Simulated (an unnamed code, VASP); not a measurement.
# InGa7N8 in two plane-wave programs, part 2 of 2

Aim: how closely do two programs agree when they are given the same cell, functional and k mesh? The cell is taken from a series of runs on this material, whose earlier steps may have relaxed, scaled, displaced or heated it; both programs get it as it stands.

VASP 6.6.1 and the unnamed code.

So far: Set-up; VASP: relaxation of cell and atoms, r2SCAN.

## (3) the unnamed code: relaxation of cell and atoms, r2SCAN

Level of this step: the unnamed code beside VASP: Kohn-Sham DFT, plane waves, r2SCAN (unnamed code).

The unnamed code runs on its PAW soft_1 files.

The same cell, functional, mesh and smearing now go to the unnamed code.

input.yaml

```yaml
crystal:
  lattice:
    - [6.46288636, 0.0, 0.0]
    - [-3.23144318, 5.59702377, 0.0]
    - [0.0, 0.0, 5.25400843]
  atoms:
    - { symbol: In, position: [0.16666667, 0.33333333, 0.0] }
    - { symbol: Ga, position: [0.33333333, 0.16666667, 0.5] }
    - { symbol: Ga, position: [0.16666667, 0.83333333, 0.0] }
    - { symbol: Ga, position: [0.33333333, 0.66666667, 0.5] }
    - { symbol: Ga, position: [0.66666667, 0.33333333, 0.0] }
    - { symbol: Ga, position: [0.83333333, 0.16666667, 0.5] }
    - { symbol: Ga, position: [0.66666667, 0.83333333, 0.0] }
    - { symbol: Ga, position: [0.83333333, 0.66666667, 0.5] }
    - { symbol: "N", position: [0.33333333, 0.16666667, 0.12390721] }
    - { symbol: "N", position: [0.16666667, 0.33333333, 0.62390721] }
    - { symbol: "N", position: [0.33333333, 0.66666667, 0.12390721] }
    - { symbol: "N", position: [0.16666667, 0.83333333, 0.62390721] }
    - { symbol: "N", position: [0.83333333, 0.16666667, 0.12390721] }
    - { symbol: "N", position: [0.66666667, 0.33333333, 0.62390721] }
    - { symbol: "N", position: [0.83333333, 0.66666667, 0.12390721] }
    - { symbol: "N", position: [0.66666667, 0.83333333, 0.62390721] }
kpoints:
  mp_grid: { grid: [5, 5, 5] }
scf:
  occupations: { method: fermi_dirac, width: 0.02 }
hamiltonian:
  xc: r2scan
  pseudopotentials: { kind: paw, paw: { folder: soft_1 } }
basis:
  ecutwfc: 600
output:
  forces: true
  stress: true
  write_density: true
  write_potential: true
  elf: true
  volumetric_format: npy
relax:
  f_tol: 0.005
  max_steps: 70
  cell: { stress_tol: 0.02, p_target: 0 }
```

The run is started by

```
> dft run input.yaml --threads 4 --pin off --max-ram 10240MiB --backend cpu --events-out ev --progress --plain --runs-dir out
```

Numbers of over 12 decimals in the logs are rounded to 6 here.

What it wrote:

```text
Engine: dft, x86_64-unknown-linux-gnu
Pseudopotentials: kind: paw
Pseudopotential: In, paw, valence charge 13, recommended cutoff 500 eV (meta_gga), soft_1/In.paw
Pseudopotential: Ga, paw, valence charge 13, recommended cutoff 500 eV (meta_gga), soft_1/Ga.paw
Pseudopotential: N, paw, valence charge 5, recommended cutoff 500 eV (meta_gga), soft_1/N.paw
Functional definition: r2SCAN
  parameter k0 = 0.174
  parameter k1 = 0.065
  parameter a1 = 4.9479
  exchange = r2scan_x(k0 = k0, k1 = k1, a1 = a1)
  correlation = r2scan_c
Crystal: 16 atoms, lattice volume = 190.053 Å³
Basis set: ecut = 600 eV, 6339 PW (Γ), exchange–correlation on 216×216×180 points (64 copies of the dense FFT grid, shifted against one another)
Bands: 88, of which v1, the nominal top of the filled ones, is band 72 counted from 1 (71 counted from 0)
Symmetry: 6 space group operations
Space group: P3m1 (ITA 156), of the structure as read, at distance tolerance 5.7e-5 Å
k-points: 19 of 125 (time reversal used)
Non-local potential: In, projectors of the file, l = 0: 2, l = 1: 2, l = 2: 2, l = 3: 1
Non-local potential: Ga, projectors of the file, l = 0: 2, l = 1: 2, l = 2: 3, l = 3: 1
Non-local potential: N, projectors of the file, l = 0: 2, l = 1: 2, l = 2: 1
PAW form: soft (Blöchl's): semilocal exchange-correlation on the pseudo side does not see the compensation charge
PAW frozen core: In, regenerated for the run's functional (the file was generated under x = pbe(κ = 0.804, μ = 0.219515), c = pbe(β = 0.066725))
PAW frozen core: Ga, regenerated for the run's functional (the file was generated under x = pbe(κ = 0.804, μ = 0.219515), c = pbe(β = 0.066725))
PAW frozen core: N, regenerated for the run's functional (the file was generated under x = pbe(κ = 0.804, μ = 0.219515), c = pbe(β = 0.066725))
PAW one-centre angular grid: In, 590 points (default); XC on 160 Gauss nodes
PAW one-centre angular grid: Ga, 590 points (default); XC on 160 Gauss nodes
PAW one-centre angular grid: N, 302 points (default); XC on 160 Gauss nodes
Initial density: superposition of atomic densities (chi_scale 0.1, normalization cell, long waves kept (reshape's long-wave potential 0.02 eV rms))
Initial wavefunctions: pseudopotential atomic-orbital guess
Functional: x = r2scan, c = r2scan; τ floored in thin density (d = 2e-4 eV/Å³)
SCF iter   1: F=—  HF=-35234.139709 eV  |F-HF|=—  |Δ(HF+E_count)|=         —  Δρ=1.11e-1  dr2=1.98e1  dr2_τ=2.29e0  ethr=3.10e-3  ⟨swp⟩=6.0  Hψ=5826  notcnv=0  defer=1
preconditioner: auto → Resta (q_TF=auto, 2.605 Å⁻¹)  ε∞=4.4  [insulator: Δε(μ)=2.468 eV  Ē_g=17.550 eV  σ=0.020 eV  W_gap=1.00  n_scr=58 (ndim 8)  ℏωp=32.3 eV  f_vac=0.000  D(μ)=0.00/eV (n_scr^D=0)  ε∞_Penn≈4.4]
SCF iter   2: F=—  HF=-35230.001070 eV  |F-HF|=—  |Δ(HF+E_count)|=    4.14e0  Δρ=4.95e-2  dr2=2.64e0  dr2_τ=3.11e-1  ethr=3.10e-3  ⟨swp⟩=3.0  Hψ=3553  notcnv=0  defer=164
SCF iter   3: F=—  HF=-35230.314375 eV  |F-HF|=—  |Δ(HF+E_count)|=   3.13e-1  Δρ=1.76e-2  dr2=4.56e-1  dr2_τ=3.17e-2  ethr=1.83e-3  ⟨swp⟩=2.0  Hψ=1648  notcnv=0  defer=164
SCF iter   4: F=—  HF=-35230.297481 eV  |F-HF|=—  |Δ(HF+E_count)|=   1.69e-2  Δρ=3.33e-3  dr2=1.66e-2  dr2_τ=1.12e-3  ethr=3.17e-4  ⟨swp⟩=2.0  Hψ=2104  notcnv=0  defer=164
SCF iter   5: F=—  HF=-35230.308408 eV  |F-HF|=—  |Δ(HF+E_count)|=   1.09e-2  Δρ=2.57e-3  dr2=6.57e-3  dr2_τ=1.47e-4  ethr=1.16e-5  ⟨swp⟩=2.1  Hψ=3011  notcnv=0  defer=164
SCF iter   6: F=—  HF=-35230.302827 eV  |F-HF|=—  |Δ(HF+E_count)|=   5.58e-3  Δρ=3.80e-4  dr2=3.45e-4  dr2_τ=1.66e-5  ethr=4.56e-6  ⟨swp⟩=2.0  Hψ=3011  notcnv=0  defer=164
SCF iter   7: F=—  HF=-35230.302871 eV  |F-HF|=—  |Δ(HF+E_count)|=   4.39e-5  Δρ=1.16e-4  dr2=2.03e-5  dr2_τ=2.19e-6  ethr=2.39e-7  ⟨swp⟩=2.0  Hψ=2850  notcnv=0  defer=164
SCF iter   8: F=—  HF=-35230.302874 eV  |F-HF|=—  |Δ(HF+E_count)|=   3.09e-6  Δρ=6.25e-5  dr2=7.67e-6  dr2_τ=9.55e-7  ethr=1.41e-8  ⟨swp⟩=2.0  Hψ=3040  notcnv=0  defer=164
SCF iter   9: F=—  HF=-35230.302874 eV  |F-HF|=—  |Δ(HF+E_count)|=   5.83e-7  Δρ=2.05e-5  dr2=7.24e-7  dr2_τ=9.60e-8  ethr=5.32e-9  ⟨swp⟩=2.0  Hψ=2823  notcnv=0  defer=164
SCF iter  10: F=-35230.302874 eV  HF=-35230.302874 eV  |F-HF|=1.35e-9  |Δ(HF+E_count)|=   1.06e-9  Δρ=4.79e-6  dr2=3.90e-8  dr2_τ=1.36e-9  ethr=6.94e-11  ⟨swp⟩=8.6  Hψ=10517  notcnv=0
SCF 1 converged in 10 iterations: F = -35230.302874 eV  dr2 = 3.90e-8
  greatest PAW one-centre occupation: 0.994 electrons in one spin orbital (limit 2), on the Ga atom at site 6 (counted from 0), in its partial waves of l = 2
relax step   1: F+E_penalty+E_count = -35230.30287388 eV  Δ(F+E_penalty+E_count) = +0.000e0 eV  max|allowed force component| = 3.763e0 eV/Å  Δτ_max = 0.0000 Å  P = +1.687 GPa  Ω = 190.053 Å³  (10 SCF iters, dr2 threshold 1.00e-7 eV, accepted)
Crystal: 16 atoms, lattice volume = 191.219 Å³
[...]
SCF iter   2: F=—  HF=-35231.231553 eV  |F-HF|=—  |Δ(HF+E_count)|=   3.71e-5  Δρ=1.55e-6  dr2=5.80e-10  dr2_τ=6.91e-10  ethr=1.46e-12  ⟨swp⟩=3.0  Hψ=3827  notcnv=0
SCF iter   3: F=—  HF=-35231.231553 eV  |F-HF|=—  |Δ(HF+E_count)|=   2.53e-9  Δρ=4.46e-7  dr2=1.90e-10  dr2_τ=5.23e-11  ethr=1.00e-12  ⟨swp⟩=2.0  Hψ=3026  notcnv=0
SCF iter   4: F=-35231.231553 eV  HF=-35231.231553 eV  |F-HF|=0.00e0  |Δ(HF+E_count)|=  2.91e-11  Δρ=1.06e-7  dr2=9.16e-12  dr2_τ=3.02e-12  ethr=1.00e-12  ⟨swp⟩=4.2  Hψ=7578  notcnv=0
SCF 8 converged in 4 iterations: F = -35231.231553 eV  dr2 = 9.16e-12
relax step   8: F+E_penalty+E_count = -35231.23155260 eV  Δ(F+E_penalty+E_count) = +8.958e-5 eV  max|allowed force component| = 1.395e-3 eV/Å  Δτ_max = 0.0000 Å  P = +0.001 GPa  Ω = 189.698 Å³  stress off target by 1.36e-3 GPa  SCF on the basis re-selected at this cell (its energy is not comparable with the rows above)  (4 SCF iters)
basis re-selected at this cell: Δ(F+E_penalty+E_count) = +8.958e-5 eV, ΔP = +0.001 GPa vs the last step (what re-selecting the basis moved, of the pressure what is left beyond the Pulay correction that the steps carried, after the strain that the cell walked since its last selection, with what the two solves' SCF thresholds leave and, on support functions, any second-order correction that the steps lacked; it is no m [...]
SCF converged after 4 iterations
Free energy (F): -35231.231553 eV
Harris-Foulkes:  -35231.231553 eV  (|F-HF|=0.00e0)
Internal energy: -35231.231553 eV  (E = F + TS)
E sigma→0 (E₀):  -35231.231553 eV
Fermi energy:    10.471543 eV
--- Per-component energies (eV) ---
  E_band       = -111.722557
  E_kinetic    = 2030.647868
  E_local      = -11172.020017  (includes V_loc(G=0)·N_el)
  E_nonlocal   = -5.840401
  E_hartree    = 6804.009645
  E_xc         = -999.751241
  E_vxc        = -1155.449609  (∫ρ·V_xc dr)
  E_paw        = -19360.367920  (= ΣΔE_a)
  E_vpaw       = -3481.508118  (= ΣTr[D̂ρ^β])
  E_aug_tail   = -0.000049  (compensation charges beyond the density's cutoff)
  E_vtau       = 64.428228  (kinetic-family band-sum trace: ∫τ·v_τ [+ j·A + Jᵃ·Aᵃ] dr)
  E_ewald      = -12524.067013
  E_core_change = -3.842426  (= ΣΔE_core)
  E_smearing   = -0.000000  (= −TS)
  E_closure    = 0.000000  (closes the sum)
  Σ components = -35231.231553   (vs F -35231.231553, Δ=0.00e0)
--- Forces (eV/Å), atoms counted from 1 ---
  atom   1  In    -0.00000000    -0.00000000     0.00139415
  atom   2  Ga    -0.00020923     0.00012080     0.00055255
  atom   3  Ga     0.00000415     0.00000240    -0.00030719
  atom   4  Ga    -0.00000000    -0.00024160     0.00055255
  atom   5  Ga     0.00000000    -0.00000479    -0.00030719
  atom   6  Ga     0.00020923     0.00012080     0.00055255
  atom   7  Ga    -0.00000415     0.00000240    -0.00030719
  atom   8  Ga    -0.00000000    -0.00000000     0.00004680
  atom   9  N      0.00010096    -0.00005829    -0.00033993
  atom  10  N     -0.00000000    -0.00000000     0.00008415
  atom  11  N      0.00000000     0.00011658    -0.00033993
  atom  12  N      0.00000299     0.00000172    -0.00038890
  atom  13  N     -0.00010096    -0.00005829    -0.00033993
  atom  14  N     -0.00000000    -0.00000345    -0.00038890
  atom  15  N      0.00000000     0.00000000    -0.00008827
  atom  16  N     -0.00000299     0.00000172    -0.00038890
  max |Σ_I F_I| component: 1.36e-5 eV/Å
--- Stress (GPa, compression-positive) ---
        0.001359      -0.000000       0.000000
       -0.000000       0.001359       0.000000
        0.000000       0.000000       0.000573
  P = ⅓ Tr σ = 0.0011 GPa (0.011 kbar)
--- Band table (eV; the first three rows and the last of 19) ---
  k-point 0: bands = [... 68 lower, 8.6533, 9.4209, 9.5311, 9.5311, 11.3968, 13.9556, 14.8579, 14.8579, ... 12 higher]
  k-point 1: bands = [... 68 lower, 8.6287, 8.6287, 9.4317, 9.4317, 12.2899, 13.9593, 14.3096, 14.3109, ... 12 higher]
  k-point 2: bands = [... 68 lower, 8.7717, 8.7717, 9.2071, 9.2071, 13.3642, 13.8093, 13.9402, 13.9402, ... 12 higher]
  k-point 18: bands = [... 68 lower, 8.0102, 8.1130, 8.3704, 8.5640, 14.4339, 14.8134, 15.2056, 15.5259, ... 12 higher]
--- Relaxed structure (7 steps of the walk, 6 accepted, 1 SCFs on fresh bases) ---
  F+E_penalty+E_count = -35231.23155260 eV   max|allowed force component| = 1.395e-3 eV/Å   (the final SCF, on the basis selected at the relaxed cell)
  cell:  # Å, volume = 189.6976 Å³
    - [6.459732, 0, -6.611802132302027e-19]
    - [-3.229866, 5.594292, 3.305901066150973e-19]
    - [-5.375069621238777e-19, 0, 5.249310]
  atoms:
    - { symbol: In, position: [0.166667, 0.333333, -0.00114045] }
    - { symbol: Ga, position: [0.336394, 0.163606, 0.499072] }
    - { symbol: Ga, position: [0.167365, 0.833683, 0.00175761] }
    - { symbol: Ga, position: [0.336394, 0.672788, 0.499072] }
    - { symbol: Ga, position: [0.666317, 0.332635, 0.00175761] }
    - { symbol: Ga, position: [0.827212, 0.163606, 0.499072] }
    - { symbol: Ga, position: [0.666317, 0.833683, 0.00175761] }
    - { symbol: Ga, position: [0.833333, 0.666667, 0.502199] }
    - { symbol: N, position: [0.344075, 0.155925, 0.130274] }
    - { symbol: N, position: [0.166667, 0.333333, 0.590408] }
    - { symbol: N, position: [0.344075, 0.688151, 0.130274] }
    - { symbol: N, position: [0.165447, 0.832723, 0.627024] }
    - { symbol: N, position: [0.811849, 0.155925, 0.130274] }
    - { symbol: N, position: [0.667277, 0.334553, 0.627024] }
    - { symbol: N, position: [0.833333, 0.666667, 0.125409] }
    - { symbol: N, position: [0.667277, 0.832723, 0.627024] }
```

Together with a second run for the bands and any earlier pass of the relaxation (not shown), it took 63 s on 4 threads of AMD EPYC 9B45 (Zen 5), shared host.

The column dr2 measures how far the density is from self-consistency, as an energy; F and HF (Harris–Foulkes) agree once it is small.

## (4) Comparison

Known differences besides the potentials themselves: VASP keeps PBE cores, the unnamed code makes them for the functional; the cutoff is 600 eV in the unnamed code and 660 eV in VASP; the unnamed code adds a Pulay correction to the stress that steers its cell, VASP none. Total energies have different zeros and are not compared.

Compared:

| quantity | unnamed code | VASP | difference |
| --- | --- | --- | --- |
| volume (Å³) | 189.70 | 190.64 | -0.49 % |
| edge a after relaxation, in the typed setting (Å) | 6.460 | 6.470 | -0.16 % |
| edge c after relaxation, in the typed setting (Å) | 5.249 | 5.259 | -0.18 % |

## (5) Results

| Item | Value |
| --- | --- |
| difference in volume (relaxation of cell and atoms, r2SCAN) | -0.49 % |

**Reading.** The difference in volume is -0.49 % (relaxation of cell and atoms, r2SCAN), within the 1.2 % picked in this series as the mark of a large difference, as far as the stopping tolerances let one tell. How closely two codes agree says nothing of how well the functional describes the real material.

[Lines on the potential files, build, host, timing and source positions are cut from VASP's logs without a mark.]

[Logs are printed without paths, hosts, clocks, repeated set-up lines and the standing remarks that a program may print on its own settings, such as how far it seeks lower states.]

[Hosts, paths, dates, database ids (printed as entryN), source tags and the programs' standing remarks are cut or masked in the printed files.]

[VASP runs that did not converge can be left out without a line of their own.]
